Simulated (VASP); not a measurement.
Crystal: Ca2TiN2.

```
CELL_PARAMETERS angstrom
3.25610 0.00000 0.00000
-1.62805 2.81986 0.00000
0.00000 0.00000 8.19500
ATOMIC_POSITIONS crystal
Ca 0.66667 0.33333 0.30555
Ca 0.33333 0.66667 0.69445
Ti 0.00000 0.00000 0.00000
N 0.66667 0.33333 0.86394
N 0.33333 0.66667 0.13606
```

The cell was built by a generator and needn't be a form met in nature.

* Program: VASP 6.6.1
* Task: relaxation of cell and atoms
* Functional: PBE
* Potentials or basis: VASP PAW PBE potentials, release 64 (Ca_sv, Ti_sv, N)
* Cutoff: 520 eV
* k mesh: 10 × 10 × 4
* Occupations: gaussian, width 0.1 eV
* Spin: no spin polarisation

At the start: pressure 4.1 GPa; volume 15.05 Å³/atom.

Q: How do energy, volume and symmetry change on relaxing?

A: Over 12 steps the energy falls by 32.3 meV/atom and the volume is 15.83 Å³/atom (+5.2 %); space group P-3m1 (No. 164, to 0.05 Å).

The path:
```csv
step,energy change (eV),largest force (eV/Å),pressure (GPa),volume (Å³)
1,0.0000,0.0845,4.15,75.24
2,-0.1066,0.5270,-2.71,79.50
3,-0.1136,0.4161,-1.44,78.63
4,-0.1396,0.2818,0.24,77.72
5,-0.1407,0.2489,0.67,77.49
6,-0.1521,0.1582,0.57,77.95
7,-0.1601,0.0595,0.42,78.75
8,-0.1605,0.0570,-0.54,79.51
9,-0.1610,0.0370,-0.16,79.19
10,-0.1612,0.0158,0.02,79.12
11,-0.1612,0.0140,0.01,79.13
12,-0.1613,0.0079,0.03,79.14
```

Final structure:
```
Ca Ti N
1.0
     3.23689    0.00000    0.00000
    -1.61845    2.80323    0.00000
     0.00000    0.00000    8.72152
Ca Ti N
2 1 2
Direct
  0.66667 0.33333 0.29654
  0.33333 0.66667 0.70346
  0.00000 0.00000 0.00000
  0.66667 0.33333 0.86747
  0.33333 0.66667 0.13253
```

Run time: the PBE cell relaxation behind this (5 atoms in its input) needed 5.4 min on 4 MPI ranks of Intel Xeon Platinum 8375C (Ice Lake). Launch command: `mpirun -np 4 vasp_std > vasp.out`. The host was shared with other jobs, which can slow a run.
